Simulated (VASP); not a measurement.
These are PBEsol GGA, VASP's PBE PAW potentials (set 64) (plane waves; VASP 6.6.1) values and carry that method's errors.

A VASP calculation is set up with these files.

**POSCAR**
```
InAs
1.0
  0.0000000000   3.0448413699   3.0448413699
  3.0448413699   0.0000000000   3.0448413699
  3.0448413699   3.0448413699   0.0000000000
In As
1 1
Cartesian
  0.0000000000   0.0000000000   0.0000000000
  1.5224206849   1.5224206849   1.5224206849
```

### INCAR
```
SYSTEM = InAs
PREC = Accurate; ENCUT = 500; LREAL = F
LASPH = T
EDIFF = 1E-6; NELM = 100; ALGO = Normal
LMAXMIX = 4
ISMEAR = 1; SIGMA = 0.1
GGA = PS
IBRION = 2; NSW = 40; ISIF = 3
EDIFFG = -0.02; PSTRESS = 50
LWAVE = F; LCHARG = F
```

File KPOINTS:
```
Automatic mesh
0
Gamma
10 10 10
0 0 0
```

POTCAR, in this order: In_d As (PBE.64 set). Program: vasp_std.

Energy and stress use the plane-wave basis of the starting cell. Unless said otherwise, spin-orbit coupling is left out, though it shifts the bands of the heavy elements here.

### Question
Predict the energy per atom (σ→0), volume per atom, band gap (on the k-mesh).

### Answer

| Item | Value |
|---|---|
| energy per atom (σ→0) | -4.215 eV/atom |
| band gap (on the k-mesh) | none (metal, semimetal or under 0.01 eV) |
| volume per atom | 26.20 Å³/atom |

OSZICAR:
```
...
DAV:   3    -0.843287752712E+01    0.76183E-01   -0.25101E-01  1602   0.118E+01    0.812E-01
DAV:   4    -0.843259077266E+01    0.28675E-03   -0.11702E-02  1282   0.122E+00    0.585E-01
DAV:   5    -0.843114672487E+01    0.14440E-02   -0.11037E-03  1583   0.343E-01    0.299E-01
DAV:   6    -0.843092954314E+01    0.21718E-03   -0.40773E-04  1793   0.237E-01    0.353E-02
DAV:   7    -0.843092868020E+01    0.86294E-06   -0.46764E-05  1502   0.153E-01    0.171E-02
DAV:   8    -0.843092809750E+01    0.58270E-06   -0.12830E-05  1532   0.798E-02    0.249E-03
DAV:   9    -0.843092812805E+01   -0.30545E-07   -0.42838E-07   681   0.126E-02
   3 F= -.67955863E+01 E0= -.67956344E+01  d E =-.677049E-01
```

The structure was generated: InAs was put into the zinc blende type (F-43m), which need not be its known phase. This run relaxes it under an external pressure of 5 GPa. Symmetry was kept, so distortions that lower it aren't found.
